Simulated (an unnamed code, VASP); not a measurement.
**TaN (TaN(211) slab) in two plane-wave programs**

Wanted: the spread between two codes on one cell, functional and k mesh. The cell is taken from a series of runs on this material, whose earlier steps may have relaxed, scaled, displaced or heated it; both programs get it as it stands.

Main program and level: unnamed code; plane waves, with VASP 6.6.1 beside it; PBE.

## Step 1: The structure

The cell holds 56 atoms: 28 Ta and 28 N. Cell: a = 6.251 Å, b = 8.269 Å, c = 26.729 Å, α = 90.0°, β = 90.0°, γ = 112.2°. It derives from TaN. Slab of TaN cut on (2 1 1), 11.7 A thick, 2 x 1 surface cells, both faces free; (so at first; earlier steps may have moved the atoms). Lattice constants are starting values near those of PBE. Vacuum lies along c.

As a file:

```cif
data_structure
_symmetry_space_group_name_H-M 'P 1'
_symmetry_Int_Tables_number 1
_cell_length_a 6.2508
_cell_length_b 8.2691
_cell_length_c 26.7290
_cell_angle_alpha 90.000
_cell_angle_beta 90.000
_cell_angle_gamma 112.208
_cell_volume 1279.09
loop_
_atom_site_label
_atom_site_type_symbol
_atom_site_fract_x
_atom_site_fract_y
_atom_site_fract_z
_atom_site_occupancy
Ta1 Ta 0.25634 0.01331 0.29139 1
Ta2 Ta 0.33583 0.67135 0.30814 1
Ta3 Ta 0.41803 0.33598 0.34246 1
Ta4 Ta 0.01367 0.02837 0.37888 1
Ta5 Ta 0.08091 0.66236 0.41670 1
Ta6 Ta 0.17904 0.35789 0.44601 1
Ta7 Ta 0.23990 0.98088 0.48505 1
Ta8 Ta 0.34343 0.68578 0.51495 1
Ta9 Ta 0.40429 0.30878 0.55399 1
Ta10 Ta 0.00242 0.00430 0.58330 1
Ta11 Ta 0.06967 0.63829 0.62112 1
Ta12 Ta 0.16529 0.33068 0.65754 1
Ta13 Ta 0.24750 0.99531 0.69186 1
Ta14 Ta 0.32699 0.65335 0.70861 1
Ta15 Ta 0.75634 0.01331 0.29139 1
Ta16 Ta 0.83583 0.67135 0.30814 1
Ta17 Ta 0.91804 0.33598 0.34246 1
Ta18 Ta 0.51367 0.02837 0.37888 1
Ta19 Ta 0.58091 0.66236 0.41670 1
Ta20 Ta 0.67904 0.35789 0.44601 1
Ta21 Ta 0.73990 0.98088 0.48505 1
Ta22 Ta 0.84343 0.68578 0.51495 1
Ta23 Ta 0.90429 0.30878 0.55399 1
Ta24 Ta 0.50242 0.00430 0.58330 1
Ta25 Ta 0.56966 0.63829 0.62112 1
Ta26 Ta 0.66529 0.33068 0.65754 1
Ta27 Ta 0.74750 0.99531 0.69186 1
Ta28 Ta 0.82699 0.65335 0.70861 1
N29 N 0.01663 0.53341 0.28576 1
N30 N 0.09685 0.19420 0.30429 1
N31 N 0.16950 0.83986 0.35188 1
N32 N 0.25656 0.51349 0.37491 1
N33 N 0.33493 0.17030 0.41986 1
N34 N 0.42196 0.84454 0.44305 1
N35 N 0.99866 0.49708 0.48929 1
N36 N 0.08467 0.16958 0.51071 1
N37 N 0.16137 0.82212 0.55695 1
N38 N 0.24840 0.49637 0.58014 1
N39 N 0.32677 0.15317 0.62509 1
N40 N 0.41382 0.82680 0.64812 1
N41 N 0.98648 0.47246 0.69571 1
N42 N 0.06670 0.13325 0.71424 1
N43 N 0.51663 0.53341 0.28576 1
N44 N 0.59685 0.19420 0.30429 1
N45 N 0.66951 0.83986 0.35188 1
N46 N 0.75656 0.51349 0.37491 1
N47 N 0.83493 0.17030 0.41986 1
N48 N 0.92197 0.84454 0.44305 1
N49 N 0.49866 0.49708 0.48929 1
N50 N 0.58467 0.16958 0.51071 1
N51 N 0.66136 0.82212 0.55695 1
N52 N 0.74840 0.49637 0.58014 1
N53 N 0.82677 0.15317 0.62509 1
N54 N 0.91382 0.82680 0.64812 1
N55 N 0.48648 0.47246 0.69571 1
N56 N 0.56670 0.13325 0.71424 1
```

## Step 2: VASP: single point, PBE

With cell and atoms fixed, the geometry can't cause a difference; cores, projectors, grids and the points listed under the comparison can.

Lines of VASP's logs that name or quote its potential files are left out.

INCAR reads:

```
SYSTEM = TaN
PREC = Accurate
ENCUT = 520
EDIFF = 1E-06
NELM = 120
ISMEAR = -1
SIGMA = 0.1
LREAL = Auto
ALGO = Normal
GGA = PE
NBANDS = 264
LASPH = .TRUE.
LORBIT = 11
LWAVE = .FALSE.
LCHARG = .FALSE.
ISIF = 2
GGA_COMPAT = .FALSE.
KPAR = 8
```

POSCAR reads:

```
TaN
1.0
    6.2508200000      0.0000000000      0.0000000000
   -3.1254100000      7.6556600000      0.0000000000
    0.0000000000      0.0000000000     26.7289700000
Ta N
28 28
Direct
    0.2563400000      0.0133100000      0.2913900000
    0.3358300000      0.6713500000      0.3081400000
    0.4180350000      0.3359800000      0.3424600000
    0.0136650000      0.0283700000      0.3788800000
    0.0809100000      0.6623650000      0.4167000000
    0.1790400000      0.3578850000      0.4460100000
    0.2399000000      0.9808750000      0.4850500000
    0.3434300000      0.6857850000      0.5149500000
    0.4042900000      0.3087750000      0.5539900000
    0.0024200000      0.0042950000      0.5833000000
    0.0696650000      0.6382900000      0.6211200000
    0.1652950000      0.3306800000      0.6575400000
    0.2475000000      0.9953100000      0.6918600000
    0.3269900000      0.6533500000      0.7086100000
    0.7563400000      0.0133100000      0.2913900000
    0.8358300000      0.6713500000      0.3081400000
    0.9180350000      0.3359800000      0.3424600000
    0.5136650000      0.0283700000      0.3788800000
    0.5809100000      0.6623650000      0.4167000000
    0.6790400000      0.3578850000      0.4460100000
    0.7399000000      0.9808750000      0.4850500000
    0.8434300000      0.6857850000      0.5149500000
    0.9042900000      0.3087750000      0.5539900000
    0.5024200000      0.0042950000      0.5833000000
    0.5696650000      0.6382900000      0.6211200000
    0.6652950000      0.3306800000      0.6575400000
    0.7475000000      0.9953100000      0.6918600000
    0.8269900000      0.6533500000      0.7086100000
    0.0166300000      0.5334150000      0.2857600000
    0.0968500000      0.1942050000      0.3042900000
    0.1695050000      0.8398600000      0.3518800000
    0.2565600000      0.5134900000      0.3749100000
    0.3349350000      0.1702950000      0.4198600000
    0.4219650000      0.8445450000      0.4430500000
    0.9986600000      0.4970800000      0.4892900000
    0.0846700000      0.1695800000      0.5107100000
    0.1613650000      0.8221150000      0.5569500000
    0.2483950000      0.4963650000      0.5801400000
    0.3267700000      0.1531700000      0.6250900000
    0.4138250000      0.8268000000      0.6481200000
    0.9864800000      0.4724550000      0.6957100000
    0.0667000000      0.1332450000      0.7142400000
    0.5166300000      0.5334150000      0.2857600000
    0.5968500000      0.1942050000      0.3042900000
    0.6695050000      0.8398600000      0.3518800000
    0.7565600000      0.5134900000      0.3749100000
    0.8349350000      0.1702950000      0.4198600000
    0.9219650000      0.8445450000      0.4430500000
    0.4986600000      0.4970800000      0.4892900000
    0.5846700000      0.1695800000      0.5107100000
    0.6613650000      0.8221150000      0.5569500000
    0.7483950000      0.4963650000      0.5801400000
    0.8267700000      0.1531700000      0.6250900000
    0.9138250000      0.8268000000      0.6481200000
    0.4864800000      0.4724550000      0.6957100000
    0.5667000000      0.1332450000      0.7142400000
```

KPOINTS reads:

```
Automatic mesh
0
Gamma
6 5 1
0 0 0
```

Potentials, in the order of the species: Ta_pv and N (PBE family, release 64).

Run with:

```
$ mpirun -np 8 vasp_std
```

Numbers of over 12 decimals in the logs are rounded to 6 here.

Output:

```text
[banner, memory and clock lines left out]
running    8 mpi-ranks, on    1 nodes
[...]
|                                                                             |
|           W    W    AA    RRRRR   N    N  II  N    N   GGGG   !!!           |
|           W    W   A  A   R    R  NN   N  II  NN   N  G    G  !!!           |
|           W    W  A    A  R    R  N N  N  II  N N  N  G       !!!           |
|           W WW W  AAAAAA  RRRRR   N  N N  II  N  N N  G  GGG   !            |
|           WW  WW  A    A  R   R   N   NN  II  N   NN  G    G                |
|           W    W  A    A  R    R  N    N  II  N    N   GGGG   !!!           |
|                                                                             |
|     For optimal performance we recommend to set                             |
|       NCORE = 2 up to number-of-cores-per-socket                            |
|     NCORE specifies how many cores store one orbital (NPAR=cpu/NCORE).      |
|     This setting can greatly improve the performance of VASP for DFT.       |
[...]
|                                                                             |
|        The reciprocal lattice is base centered orthorhombic,                |
|        whereas your k-lattice is simple monoclinic.                         |
|                                                                             |
|     Results are often still useful ...                                      |
|                                                                             |

 POSCAR, INCAR and KPOINTS ok, starting setup
[...]
entering main loop
       N       E                     dE             d eps       ncg     rms          rms(c)
DAV:   1     0.474587984027E+04    0.47459E+04   -0.24678E+05  9984   0.160E+03
DAV:   2    -0.274429808396E+03   -0.50203E+04   -0.49088E+04  9896   0.458E+02
DAV:   3    -0.675480235976E+03   -0.40105E+03   -0.39317E+03 10576   0.118E+02
DAV:   4    -0.693999284302E+03   -0.18519E+02   -0.18197E+02 10176   0.245E+01
[...]
DAV:  30    -0.604872905607E+03   -0.26801E-05   -0.14841E-07  5696   0.434E-04    0.204E-04
DAV:  31    -0.604872906820E+03   -0.12129E-05   -0.10996E-07  5504   0.309E-04    0.808E-05
DAV:  32    -0.604872907140E+03   -0.32000E-06   -0.41265E-08  5040   0.190E-04
   1 F= -.60487291E+03 E0= -.60449197E+03  d E =-.761865E+00
```

OUTCAR, selected parts (step 2):

```text
  Total      -26.1936629    -12.1765654      1.8228035     -0.1688942     -1.1225443     -0.1301990
  in kB      -32.8099042    -15.2522366      2.2832244     -0.2115550     -1.4060871     -0.1630858
  external PRESSURE =     -15.2596388 kB  Pullay stress =       0.0000000 kB

 POSITION                                       TOTAL-FORCE (eV/Angst)
 -----------------------------------------------------------------------------------
      1.56074      0.10190      7.78855        -0.001293      0.012665     -0.071732
      0.00097      5.13963      8.23626        -0.006285      0.128983      0.021271
      1.56299      2.57215      9.15360        -0.010567     -0.023618      0.049862
     -0.00325      0.21719     10.12707         0.011250     -0.023832     -0.000910
     -1.56441      5.07084     11.13796         0.000946     -0.043396      0.011924
      0.00061      2.73985     11.92139        -0.003942      0.049344     -0.005917
     -1.56606      7.50925     12.96489         0.012383      0.103823      0.041261
      0.00336      5.25014     13.76408        -0.012383     -0.103823     -0.041261
      1.56210      2.36388     14.80758         0.003942     -0.049344      0.005917
      0.00170      0.03288     15.59101        -0.000946      0.043396     -0.011924
     -1.55945      4.88653     16.60190        -0.011250      0.023832      0.000910
     -0.00028      2.53157     17.57537         0.010567      0.023618     -0.049862
     -1.56367      7.61975     18.49271         0.006285     -0.128983     -0.021271
      0.00197      5.00183     18.94042         0.001293     -0.012665      0.071732
[...]
-----------------------------------------------------------------------------------
    total drift:                                0.000046     -0.000009      0.000322

  FREE ENERGIE OF THE ION-ELECTRON SYSTEM (eV)
  ---------------------------------------------------
  free  energy   TOTEN  =      -604.8729071402 eV

  energy  without entropy=     -604.1110425413  energy(sigma->0) =     -604.49197484

[... 1 further part left out ...]
```

## Step 3: unnamed code: single point, PBE

The unnamed code runs on its default PAW (the set named soft_2) files.

The same cell, functional, mesh and smearing now go to the unnamed code, which takes its cutoff from its data sets.

input.yaml reads:

```yaml
crystal:
  lattice:
    - [6.25082, 0.0, 0.0]
    - [-3.12541, 7.65566, 0.0]
    - [0.0, 0.0, 26.72897]
  atoms:
    - { symbol: Ta, position: [0.25634, 0.01331, 0.29139] }
    - { symbol: "N", position: [0.01663, 0.53342, 0.28576] }
    - { symbol: Ta, position: [0.33583, 0.67135, 0.30814] }
    - { symbol: "N", position: [0.09685, 0.19421, 0.30429] }
    - { symbol: Ta, position: [0.41804, 0.33598, 0.34246] }
    - { symbol: "N", position: [0.16951, 0.83986, 0.35188] }
    - { symbol: Ta, position: [0.01367, 0.02837, 0.37888] }
    - { symbol: "N", position: [0.25656, 0.51349, 0.37491] }
    - { symbol: Ta, position: [0.08091, 0.66237, 0.4167] }
    - { symbol: "N", position: [0.33494, 0.1703, 0.41986] }
    - { symbol: Ta, position: [0.17904, 0.35789, 0.44601] }
    - { symbol: "N", position: [0.42197, 0.84455, 0.44305] }
    - { symbol: Ta, position: [0.2399, 0.98088, 0.48505] }
    - { symbol: "N", position: [0.99866, 0.49708, 0.48929] }
    - { symbol: Ta, position: [0.34343, 0.68579, 0.51495] }
    - { symbol: "N", position: [0.08467, 0.16958, 0.51071] }
    - { symbol: Ta, position: [0.40429, 0.30878, 0.55399] }
    - { symbol: "N", position: [0.16137, 0.82212, 0.55695] }
    - { symbol: Ta, position: [0.00242, 0.0043, 0.5833] }
    - { symbol: "N", position: [0.2484, 0.49637, 0.58014] }
    - { symbol: Ta, position: [0.06967, 0.63829, 0.62112] }
    - { symbol: "N", position: [0.32677, 0.15317, 0.62509] }
    - { symbol: Ta, position: [0.1653, 0.33068, 0.65754] }
    - { symbol: "N", position: [0.41383, 0.8268, 0.64812] }
    - { symbol: Ta, position: [0.2475, 0.99531, 0.69186] }
    - { symbol: "N", position: [0.98648, 0.47246, 0.69571] }
    - { symbol: Ta, position: [0.32699, 0.65335, 0.70861] }
    - { symbol: "N", position: [0.0667, 0.13325, 0.71424] }
    - { symbol: Ta, position: [0.75634, 0.01331, 0.29139] }
    - { symbol: "N", position: [0.51663, 0.53342, 0.28576] }
    - { symbol: Ta, position: [0.83583, 0.67135, 0.30814] }
    - { symbol: "N", position: [0.59685, 0.19421, 0.30429] }
    - { symbol: Ta, position: [0.91804, 0.33598, 0.34246] }
    - { symbol: "N", position: [0.66951, 0.83986, 0.35188] }
    - { symbol: Ta, position: [0.51367, 0.02837, 0.37888] }
    - { symbol: "N", position: [0.75656, 0.51349, 0.37491] }
    - { symbol: Ta, position: [0.58091, 0.66237, 0.4167] }
    - { symbol: "N", position: [0.83494, 0.1703, 0.41986] }
    - { symbol: Ta, position: [0.67904, 0.35789, 0.44601] }
    - { symbol: "N", position: [0.92197, 0.84455, 0.44305] }
    - { symbol: Ta, position: [0.7399, 0.98088, 0.48505] }
    - { symbol: "N", position: [0.49866, 0.49708, 0.48929] }
    - { symbol: Ta, position: [0.84343, 0.68579, 0.51495] }
    - { symbol: "N", position: [0.58467, 0.16958, 0.51071] }
    - { symbol: Ta, position: [0.90429, 0.30878, 0.55399] }
    - { symbol: "N", position: [0.66137, 0.82212, 0.55695] }
    - { symbol: Ta, position: [0.50242, 0.0043, 0.5833] }
    - { symbol: "N", position: [0.7484, 0.49637, 0.58014] }
    - { symbol: Ta, position: [0.56967, 0.63829, 0.62112] }
    - { symbol: "N", position: [0.82677, 0.15317, 0.62509] }
    - { symbol: Ta, position: [0.6653, 0.33068, 0.65754] }
    - { symbol: "N", position: [0.91383, 0.8268, 0.64812] }
    - { symbol: Ta, position: [0.7475, 0.99531, 0.69186] }
    - { symbol: "N", position: [0.48648, 0.47246, 0.69571] }
    - { symbol: Ta, position: [0.82699, 0.65335, 0.70861] }
    - { symbol: "N", position: [0.5667, 0.13325, 0.71424] }
kpoints:
  mp_grid: { grid: [6, 5, 1] }
hamiltonian:
  xc: pbe
scf:
  occupations: { method: fermi_dirac, width: 0.1 }
output:
  forces: true
  populations: true
  dos:
    method: { smearing: { sigma: 0.08 } }
    de: 0.1
    projected: { site_lists: { "N": ["N"], Ta: [Ta] } }
  eigenvalues: true
  write_density: true
  write_potential: true
  volumetric_format: npy
```

Run with:

```
$ dft run input.yaml --threads 6 --pin off --max-ram 102400MiB --backend cuda --events-out ev --progress --plain --runs-dir out
```

Output:

```text
Warning: the atoms were moved onto the symmetric positions of the space group found under crystal.symmetry.tolerance 1.0e-5 (fractional; no operation is sought that the atoms, as they stand in a round, miss by more than twice it, and no atom is moved by as much as it), and the run uses the moved positions. Before a round's move an operation carried an atom to 6.77e-5 Å from where it should land, the largest such dist [...]
Engine: dft, x86_64-unknown-linux-gnu
Pseudopotentials: kind: paw
Pseudopotential: Ta, paw, valence charge 13, recommended cutoff 420 eV (normal), Ta.paw
Pseudopotential: N, paw, valence charge 5, recommended cutoff 420 eV (normal), N.paw
Functional definition: PBE
  parameter kappa = 0.804
  parameter beta = 0.066725
  exchange = pbe_x(kappa = kappa, mu = beta*pi^2/3)
  correlation = pbe_c(beta = beta)
device memory: the entry about to start is reckoned to put 24.7 GiB on a device that reports 66.5 GiB free
GPU FFT provider: cuFFT
[...]
k-point 2: bands = ["-61.5528", "-61.5519", "-61.5433", "-61.5418", "-61.5286", "-61.5286", "-61.5207", "-61.5207", "-61.4948", "-61.4946", "-61.4760", "-61.4760", "-61.4753", "-61.4685", "-61.4630", "-61.4630", "-61.4566", "-61.4165", "-61.4157", "-61.4076", "-61.2708", "-61.2708", "-61.2523", "-61.2523", "-60.8068", "-60.8068", "-60.7922", "-60.7922", "-28.5320", "-28.5268", "-28.5064", "-28.5063", "-28.4916", "- [...]
  k-point 15: bands = ["-61.5407", "-61.5405", "-61.5402", "-61.5401", "-61.5331", "-61.5329", "-61.5312", "-61.5311", "-61.4856", "-61.4855", "-61.4853", "-61.4852", "-61.4697", "-61.4696", "-61.4641", "-61.4641", "-61.4419", "-61.4416", "-61.4069", "-61.4066", "-61.2616", "-61.2616", "-61.2616", "-61.2615", "-60.7995", "-60.7995", "-60.7995", "-60.7995", "-28.4464", "-28.4405", "-28.4343", "-28.4282", "-28.3726", " [...]
--- Löwdin populations: 56 sites ---
  site symbol       q [e]
     0     Ta     12.4227
     1      N      5.6643
     2     Ta     12.0316
     3      N      5.6595
     4     Ta     12.1035
     5      N      5.7480
     6     Ta     12.2229
     7      N      5.7348
     8     Ta     12.2045
     9      N      5.7494
    10     Ta     12.1880
    11      N      5.7073
    12     Ta     12.1979
    13      N      5.7395
    14     Ta     12.1979
    15      N      5.7395
    16     Ta     12.1880
    17      N      5.7073
    18     Ta     12.2045
    19      N      5.7494
    20     Ta     12.2229
    21      N      5.7348
    22     Ta     12.1035
    23      N      5.7480
[...]
48     Ta     12.2229
    49      N      5.7348
    50     Ta     12.1035
    51      N      5.7480
    52     Ta     12.0316
    53      N      5.6595
    54     Ta     12.4227
    55      N      5.6643
  spilling = 0.004969 (of n_electrons = 504.000000)
```

The job ended after 13 s (1 × NVIDIA H100 80GB HBM3 with 6 threads of AMD EPYC 7R13 (Zen 3), shared host; peak memory 2.2 GiB).

## Step 4: Differences

Known differences besides the potentials themselves: the data sets hold 504 valence electrons in the unnamed code (on its default PAW (the set named soft_2) files) and 448 in VASP; the cutoff is 420 eV in the unnamed code and 520 eV in VASP (PREC = Accurate, projectors in real space). Total energies have different zeros and are not compared.

Forces on 10 of the 56 atoms, those with the largest forces and the largest differences (eV/Å; atoms numbered as in POSCAR):

```
atom         unnamed x, y, z            VASP x, y, z
 Ta2    -0.006, 0.069, 0.013    -0.006, 0.129, 0.021
 Ta7     0.012, 0.112, 0.042     0.012, 0.104, 0.041
Ta13   0.006, -0.069, -0.013   0.006, -0.129, -0.021
Ta16    -0.006, 0.069, 0.013    -0.006, 0.129, 0.021
Ta21     0.012, 0.112, 0.042     0.012, 0.104, 0.041
Ta22  -0.012, -0.112, -0.042  -0.012, -0.104, -0.041
Ta27   0.006, -0.069, -0.013   0.006, -0.129, -0.021
 N29   0.004, -0.008, -0.027   0.005, -0.057, -0.095
 N42    -0.004, 0.008, 0.027    -0.005, 0.057, 0.095
 N56    -0.004, 0.008, 0.027    -0.005, 0.057, 0.095
```

The forces differ by 19 meV/Å r.m.s., which is 48.4 % of the r.m.s. force of 0.040 eV/Å (both taken over all components). Where the cell holds vacuum, a pressure given here is an average over it and none of the material.

## Step 5: Summary of results

```
r.m.s. force difference (single point, PBE) : 19 meV/Å
```

**Reading.** The r.m.s. force difference is 19 meV/Å (single point, PBE), beyond the 12 meV/Å picked in this series as the mark of a large difference. The data sets hold unlike numbers of valence electrons (504 in the unnamed code and 448 in VASP), so part of the differences may come from the potentials. What causes the difference of the single point, PBE pair stays open here. Such differences can come from data sets, numerical settings and the points named under the comparisons, not from the functional's error against experiment.

[Lines on the potential files, build, host, timing and source positions are cut from VASP's logs without a mark.]

[Logs are printed without paths, hosts, clocks, repeated set-up lines and the standing remarks that a program may print on its own settings, such as how far it seeks lower states.]

[Hosts, paths, dates, database ids (printed as entryN), source tags and the programs' standing remarks are cut or masked in the printed files.]

[VASP runs that did not converge can be left out without a line of their own.]
